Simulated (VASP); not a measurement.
OSZICAR of a VASP run on Pd:

OSZICAR:
```
       N       E                     dE             d eps       ncg     rms          rms(c)
DAV:   1    -0.136055811527E+03   -0.13606E+03   -0.43853E-06  1184   0.156E-02    0.635E-03
DAV:   2    -0.136055835262E+03   -0.23735E-04   -0.90581E-05  1636   0.681E-02    0.454E-02
DAV:   3    -0.136055803700E+03    0.31562E-04   -0.67701E-05  1488   0.604E-02    0.165E-03
DAV:   4    -0.136055813274E+03   -0.95745E-05   -0.95509E-07   916   0.726E-03    0.616E-04
DAV:   5    -0.136055812191E+03    0.10837E-05   -0.34507E-07   836   0.592E-03    0.521E-04
DAV:   6    -0.136055815731E+03   -0.35403E-05   -0.10796E-07   820   0.312E-03    0.191E-04
DAV:   7    -0.136055815433E+03    0.29756E-06   -0.11641E-07   832   0.289E-03
   1 F= -.13605582E+03 E0= -.13605614E+03  d E =0.977688E-03
```

Which electronic solver shows in the log?

It is blocked Davidson (ALGO = Normal, or the opening steps of other solvers). The INCAR had ALGO = Normal.

Can the final energy be trusted as converged?

The calculation finished and met its thresholds. It stopped with EDIFF = 1E-6, NELM = 100 (r2SCAN meta-GGA, plane waves, VASP's PBE PAW potentials (set 64)). That covers the electronic steps only: this is a static run without spin polarization, with the atoms held fixed, and forces of up to 0.07 eV/Å remain, so the geometry is not fully relaxed at this level.

The cell is a thin slab with vacuum, built from Pd (fcc): (100) face.
